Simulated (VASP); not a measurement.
# Si8Br in VASP: work function with PBE

Aim: the work function of Si8Br with PBE.

Everything below comes from runs of VASP 6.6.1. Logs are shortened: lines on timing, memory, paths and dates and some standing lists are left out, and cuts for length are marked.

**1. The slab as given**

The cell holds a slab with vacuum, 18 atoms: a = 3.867 Å, b = 3.867 Å, c = 41.390 Å, α = 90.00°, β = 90.00°, γ = 120.00°.

The cell was built by a generator and needn't be a form met in nature.

**2. Work function, PBE**

The input, INCAR:

```
SYSTEM = Si8Br
ALGO     = Normal         ! electronic algorithm
DIPOL    = 0.5 0.5 0.500
EDIFF    = 1E-6           ! SCF threshold, eV
ENCUT    = 520            ! plane-wave cutoff, eV
GGA      = PE             ! functional
IDIPOL   = 3            
ISIF     = 2              ! what is computed and relaxed
ISMEAR   = 0              ! smearing method
KPAR     = 4            
LASPH    = .TRUE.         ! aspherical terms in the spheres
LCHARG   = .TRUE.         ! write CHGCAR
LDIPOL   = .TRUE.       
LREAL    = .FALSE.        ! projectors in reciprocal space
LVACPOTAV= .TRUE.       
LVHAR    = .TRUE.       
LWAVE    = .FALSE.        ! write WAVECAR
NELM     = 60             ! most SCF steps
PREC     = Accurate       ! precision mode
SIGMA    = 0.03           ! smearing width, eV
```

The input, KPOINTS:

```
k-points
0
G
  8 8 1
  0 0 0
```

The input, POSCAR:

```
Si8Br                                   
1.0
    3.8668983000      0.0000000000      0.0000000000
   -1.9334491000      3.3488322000      0.0000000000
    0.0000000000      0.0000000000     41.3904973200
  Si              Br            
    16     2
Direct
     0.0000000000000000    0.0000000000000000    0.2237332858228129
     0.6666669999999968    0.3333330000000032    0.2423363002825484
     0.6666669999999968    0.3333330000000032    0.2996260680498296
     0.3333330000000032    0.6666669999999968    0.3187319133818913
     0.3333330000000032    0.6666669999999968    0.3759564055143110
     0.0000000000000000    1.0000000000000000    0.3950577030395612
     0.0000000000000000    0.0000000000000000    0.4523076843656593
     0.6666669999999968    0.3333330000000032    0.4713866327126583
     0.6666669999999968    0.3333330000000032    0.5286109372873395
     0.3333330000000032    0.6666669999999968    0.5476898856343385
     0.3333330000000032    0.6666669999999968    0.6049422969604389
     0.0000000000000000    0.0000000000000000    0.6240435944856892
     0.0000000000000000    0.0000000000000000    0.6812680866181087
     0.6666669999999968    0.3333330000000032    0.7003739319501704
     0.6666669999999968    0.3333330000000032    0.7576636997174515
     0.3333330000000032    0.6666669999999968    0.7762667141771873
     0.3333330000000032    0.6666669999999968    0.8304563767571541
     0.0000000000000000    0.0000000000000000    0.1695436232428460
```

Potentials or basis: VASP PAW PBE potentials, release 64 (Si, Br).

Command:

```sh
$ cat potpaw_PBE.64/Si/POTCAR potpaw_PBE.64/Br/POTCAR > POTCAR
$ mpirun -np 4 vasp_std > vasp.out
```

OUTCAR:

```text
SYSTEM = Si8Br
   EDIFF = 1E-6
   ENCUT = 520
   GGA = PE
   ISIF = 2
   ISMEAR = 0
   LASPH = .TRUE.
   LREAL = .FALSE.
   NELM = 60
   PREC = Accurate

 ion  position               nearest neighbor table
   1  0.000  0.000  0.224-  18 2.24   2 2.36   2 2.36   2 2.36
   2  0.667  0.333  0.242-   1 2.36   1 2.36   1 2.36   3 2.37
   3  0.667  0.333  0.300-   4 2.37   4 2.37   4 2.37   2 2.37
   4  0.333  0.667  0.319-   3 2.37   3 2.37   3 2.37   5 2.37
   5  0.333  0.667  0.376-   6 2.37   6 2.37   6 2.37   4 2.37
   6  0.000  0.000  0.395-   5 2.37   5 2.37   5 2.37   7 2.37
[... 8 lines left out ...]
  15  0.667  0.333  0.758-  16 2.36  16 2.36  16 2.36  14 2.37
  16  0.333  0.667  0.776-  17 2.24  15 2.36  15 2.36  15 2.36
  17  0.333  0.667  0.830-  16 2.24
  18  0.000  0.000  0.170-   1 2.24

  LATTYP: Found a hexagonal cell.
 ALAT       =     3.8668983000
 C/A-ratio  =    10.7037977492

  Lattice vectors:

 A1 = (   3.8668983000,   0.0000000000,   0.0000000000)
 A2 = (  -1.9334491000,   3.3488322000,   0.0000000000)
 A3 = (   0.0000000000,   0.0000000000,  41.3904973200)

Analysis of symmetry for initial positions (statically):
=====================================================================
 Subroutine PRICEL returns:
 Original cell was already a primitive cell.

 Routine SETGRP: Setting up the symmetry group for a
 hexagonal supercell.

 Subroutine GETGRP returns: Found 12 space group operations
 (whereof  6 operations were pure point group operations)
 out of a pool of 24 trial point group operations.

The static configuration has the point symmetry C_3v.
 The point group associated with its full space group is D_3d.

Analysis of symmetry for dynamics (positions and initial velocities):
=====================================================================
 Subroutine PRICEL returns:
 Original cell was already a primitive cell.

 Routine SETGRP: Setting up the symmetry group for a
 hexagonal supercell.

 Subroutine GETGRP returns: Found 12 space group operations
 (whereof  6 operations were pure point group operations)
 out of a pool of 24 trial point group operations.

The dynamic configuration has the point symmetry C_3v.
 The point group associated with its full space group is D_3d.

 Subroutine INISYM returns: Found 12 space group operations
 (whereof  6 operations are pure point group operations),
 and found     1 'primitive' translations

----------------------------------------------------------------------------------------

                                     Primitive cell

  volume of cell :     535.9901

  direct lattice vectors                    reciprocal lattice vectors
     3.866898300  0.000000000  0.000000000     0.258605198  0.149305775  0.000000000
    -1.933449100  3.348832200  0.000000000     0.000000000  0.298611558  0.000000000
     0.000000000  0.000000000 41.390497320     0.000000000  0.000000000  0.024160135

  length of vectors
     3.866898300  3.866898308 41.390497320     0.298611558  0.298611558  0.024160135

  position of ions in fractional coordinates (direct lattice)
     0.000000000  0.000000000  0.223733286
     0.666667000  0.333333000  0.242336300
     0.666667000  0.333333000  0.299626068
     0.333333000  0.666667000  0.318731913
     0.333333000  0.666667000  0.375956406
     0.000000000  0.000000000  0.395057703
[... 10 lines left out ...]
     0.333333000  0.666667000  0.830456377
     0.000000000  0.000000000  0.169543623

  ion indices of the primitive-cell ions
   primitive index   ion index
                 1           1
                 2           2
                 3           3
                 4           4
                 5           5
                 6           6
[... 10 lines left out ...]
                17          17
                18          18

----------------------------------------------------------------------------------------

 KPOINTS: k-points

Automatic generation of k-mesh.
 Grid dimensions read from file:
 generate k-points for:    8    8    1

 Generating k-lattice:

  Cartesian coordinates                     Fractional coordinates (reciprocal lattice)
     0.032325650  0.018663222  0.000000000     0.125000000 -0.000000000  0.000000000
     0.000000000  0.037326445  0.000000000     0.000000000  0.125000000  0.000000000
     0.000000000  0.000000000  0.024160135     0.000000000  0.000000000  1.000000000

  Length of vectors
     0.037326445  0.037326445  0.024160135

  Shift w.r.t. Gamma in fractional coordinates (k-lattice)
     0.000000000  0.000000000  0.000000000

 Subroutine IBZKPT returns following result:
 ===========================================

 Found     10 irreducible k-points:

 Following reciprocal coordinates:
            Coordinates               Weight
  0.000000  0.000000  0.000000      1.000000
  0.125000  0.000000  0.000000      6.000000
  0.250000  0.000000  0.000000      6.000000
  0.375000  0.000000  0.000000      6.000000
  0.500000  0.000000  0.000000      3.000000
  0.125000  0.125000  0.000000      6.000000
  0.250000  0.125000  0.000000     12.000000
  0.375000  0.125000  0.000000     12.000000
  0.250000  0.250000  0.000000      6.000000
  0.375000  0.250000  0.000000      6.000000
   k-points           NKPTS =     10   k-points in BZ     NKDIM =     10   number of bands    NBANDS=     49
   number of dos      NEDOS =    301   number of ions     NIONS =     18
   total plane-waves  NPLWV = 288000
   dimension x,y,z NGX =    30 NGY =   30 NGZ =  320
   dimension x,y,z NGXF=    60 NGYF=   60 NGZF=  640
   ions per type =              16   2
   NGX,Y,Z   is equivalent  to a cutoff of  12.90, 12.90, 12.85 a.u.
   NGXF,Y,Z  is equivalent  to a cutoff of  25.80, 25.80, 25.71 a.u.
 SYSTEM =  Si8Br
   PREC   = accura    normal or accurate (medium, high low for compatibility)
   ISTART =      0    job   : 0-new  1-cont  2-samecut
   ICHARG =      2    charge: 1-file 2-atom 10-const
   ISPIN  =      1    spin polarized calculation?
   LNONCOLLINEAR =      F non collinear calculations
   LSORBIT =      F    spin-orbit coupling
   LASPH  =      T    aspherical Exc in radial PAW
   ENCUT  =  520.0 eV  38.22 Ry    6.18 a.u.   7.19  7.19 76.96*2*pi/ulx,y,z
   NELM   =     60;   NELMIN=  2; NELMDL= -5     # of ELM steps
   EDIFF  = 0.1E-05   stopping-criterion for ELM
   LREAL  =      F    real-space projection
   EDIFFG = 0.1E-04   stopping-criterion for IOM
   NSW    =      0    number of steps for IOM
   IBRION =     -1    ionic relax: 0-MD 1-quasi-New 2-CG
   NFREE  =      0    steps in history (QN), initial steepest desc. (CG)
   ISIF   =      2    stress and relaxation
   ISYM   =      2    0-nonsym 1-usesym 2-fastsym
   POTIM  = 0.5000    time-step for ionic-motion
   TEBEG  =    0.0;   TEEND  =   0.0 temperature during run
   PSTRESS=    0.0 pullay stress
   NELECT =      78.0000    total number of electrons
   NUPDOWN=      -1.0000    fix difference up-down
   EMIN   =  10.00;   EMAX   =-10.00  energy-range for DOS
   EFERMI =   0.00;   METHOD = LEGACY
   ISMEAR =     0;   SIGMA  =   0.03  broadening in eV -4-tet -1-fermi 0-gaus
   EFERMI_NEDOS =   21; number of points for ismear=-14 and -15
   IALGO  =     38    algorithm
   IMIX   =      4    mixing-type and parameters
     AMIX     =   0.40;   BMIX     =  1.00
     AMIX_MAG =   1.60;   BMIX_MAG =  1.00
  volume/ion in A,a.u.               =      29.78       200.95
  Fermi-wavevector in a.u.,A,eV,Ry     =   0.861101  1.627245 10.088652  0.741495
  Thomas-Fermi vector in A             =   1.978705
   LORBIT       =      0    0 simple, 1 ext, 2 COOP (PROOUT), +10 PAW based schemes
   GGA     = PE    functional components
   LHFCALC =     F    Hartree Fock is set to
   AEXX    =    0.0000 exact exchange contribution
   IVDW    =     0    specifies the selected vdW correction
   LEPSILON=     F    determine dielectric tensor
   LRPA    =     F    only Hartree local field effects (RPA)
 non-spin polarized calculation
 Gauss-broadening in eV      SIGMA  =   0.03
  energy-cutoff  :      520.00
  volume of cell :      535.99
 maximum number of plane-waves:     14479
 NGX is ok and might be reduce to    30
   NGX = 15   NGY = 15   NGZ =153

 number of electron      78.0000000 magnetization

 dipolmoment           0.000000      0.000000      0.000848 electrons x Angstroem

 Free energy of the ion-electron system (eV)
  ---------------------------------------------------
  ext. energy  EPLUGINS =         0.00000000
  ---------------------------------------------------
  free energy    TOTEN  =       -91.79034729 eV

  energy without entropy =      -91.79034729  energy(sigma->0) =      -91.79034729

 E-fermi :   2.2178     XC(G=0):  -6.8772

 val. band max:        2.0628118554   @ k =   0.0000   0.0000   0.0000
 cond. band min:       2.8141137627   @ k =   0.3750   0.0000   0.0000
 fundamental gap:      0.7513019073
 Fermi energy:         2.2178110062

 k-point     1 :       0.0000    0.0000    0.0000
  band No.  band energies     occupation
      1     -13.0888      2.00000
      2     -13.0770      2.00000
      3      -9.7238      2.00000
      4      -9.5829      2.00000
      5      -9.3562      2.00000
      6      -9.0461      2.00000
[... 41 lines left out ...]
     48       4.6998      0.00000
     49       4.6998      0.00000

 k-point     2 :       0.1250    0.0000    0.0000
  band No.  band energies     occupation
      1     -13.0448      2.00000
      2     -13.0329      2.00000
      3      -9.5458      2.00000
      4      -9.4060      2.00000
      5      -9.1810      2.00000
      6      -8.8729      2.00000
[... 41 lines left out ...]
     48       4.9101      0.00000
     49       5.0529      0.00000

 k-point     3 :       0.2500    0.0000    0.0000
  band No.  band energies     occupation
      1     -12.9354      2.00000
      2     -12.9235      2.00000
      3      -9.0224      2.00000
      4      -8.8865      2.00000
      5      -8.6675      2.00000
      6      -8.3669      2.00000
[... 41 lines left out ...]
     48       4.9233      0.00000
     49       5.0613      0.00000

 k-point     4 :       0.3750    0.0000    0.0000
  band No.  band energies     occupation
      1     -12.8212      2.00000
      2     -12.8094      2.00000
      3      -8.2058      2.00000
      4      -8.0812      2.00000
      5      -7.8806      2.00000
      6      -7.6048      2.00000
[... 249 lines left out ...]
     48       4.6284      0.00000
     49       4.8179      0.00000

 k-point     9 :       0.2500    0.2500    0.0000
  band No.  band energies     occupation
      1     -12.7735      2.00000
      2     -12.7616      2.00000
      3      -7.7280      2.00000
      4      -7.6114      2.00000
      5      -7.4245      2.00000
      6      -7.1680      2.00000
[... 41 lines left out ...]
     48       5.8343      0.00000
     49       5.9305      0.00000

 k-point    10 :       0.3750    0.2500    0.0000
  band No.  band energies     occupation
      1     -12.7389      2.00000
      2     -12.7271      2.00000
      3      -6.9495      2.00000
      4      -6.9050      2.00000
      5      -6.8291      2.00000
      6      -6.7126      2.00000
[... 41 lines left out ...]
     48       5.6843      0.00000
     49       5.7348      0.00000

------------------------ aborting loop because EDIFF is reached ----------------------------------------

  FORCE on cell =-STRESS in cart. coord.  units (eV):
  Direction    XX          YY          ZZ          XY          YZ          ZX
  --------------------------------------------------------------------------------------
  -------------------------------------------------------------------------------------
  Total        1.4590196      1.4590197     -0.3044802      0.0000000      0.0000000     -0.0000000
  in kB        4.3612897      4.3612898     -0.9101498      0.0000001      0.0000000     -0.0000000
  external PRESSURE =       2.6041432 kB  Pullay stress =       0.0000000 kB

 VOLUME and BASIS-vectors are now :
 -----------------------------------------------------------------------------
  energy-cutoff  :      520.00
  volume of cell :      535.99
      direct lattice vectors                 reciprocal lattice vectors
     3.866898300  0.000000000  0.000000000     0.258605198  0.149305775  0.000000000
    -1.933449100  3.348832200  0.000000000     0.000000000  0.298611558  0.000000000
     0.000000000  0.000000000 41.390497320     0.000000000  0.000000000  0.024160135

 POSITION                                       TOTAL-FORCE (eV/Angst)
 -----------------------------------------------------------------------------------
      0.00000      0.00000      9.26043        -0.000000      0.000000      0.000651
      1.93345      1.11628     10.03042        -0.000000      0.000000      0.003487
      1.93345      1.11628     12.40167         0.000000     -0.000000      0.003719
     -0.00000      2.23256     13.19247        -0.000000      0.000000      0.003529
     -0.00000      2.23256     15.56102        -0.000000     -0.000000      0.004887
      0.00000      0.00000     16.35163         0.000000      0.000000     -0.000324
[... 10 lines left out ...]
     -0.00000      2.23256     34.37300         0.000000     -0.000000     -0.002289
      0.00000      0.00000      7.01749        -0.000000      0.000000      0.002289
 -----------------------------------------------------------------------------------
    total drift:                                0.001278     -0.000738      0.039540

  FREE ENERGIE OF THE ION-ELECTRON SYSTEM (eV)
  ---------------------------------------------------
  free  energy   TOTEN  =       -91.7903472915 eV

  energy  without entropy=      -91.7903472915  energy(sigma->0) =      -91.79034729

 vacuum level on the upper side and lower side of the slab         7.433         7.421
```

It took 5.8 min on 4 MPI ranks of Intel Xeon Platinum 8259CL at 2.50GHz (Skylake/Cascade Lake), shared host; peak memory 0.7 GiB.

What came out:

- Free energy: -91.7903 eV
- Largest force: 0.009 eV/Å
- Band gap on the k mesh: 0.75 eV, indirect (least direct gap 1.47 eV)
- Ionisation potential of the upper face: 5.37 eV

Forces on the atoms (eV/Å):
```
Si   0.000  0.000  0.001
Si   0.000  0.000  0.003
Si   0.000  0.000  0.004
Si   0.000  0.000  0.004
Si   0.000  0.000  0.005
Si   0.000  0.000  0.000
Si   0.000  0.000 -0.009
Si   0.000  0.000 -0.002
Si   0.000  0.000  0.002
Si   0.000  0.000  0.009
Si   0.000  0.000  0.000
Si   0.000  0.000 -0.005
Si   0.000  0.000 -0.004
Si   0.000  0.000 -0.004
Si   0.000  0.000 -0.003
Si   0.000  0.000 -0.001
Br   0.000  0.000 -0.002
Br   0.000  0.000  0.002
```

Levels at points of the mesh, in eV from the valence-band top:
```tsv
k point	band 37	band 38	band 39	band 40	band 41	band 42
(0.00, 0.00, 0.00)	-0.06	0.00	0.00	1.47	1.52	1.63
(0.50, 0.00, 0.00)	-1.38	-1.04	-1.02	0.76	0.86	0.98
```
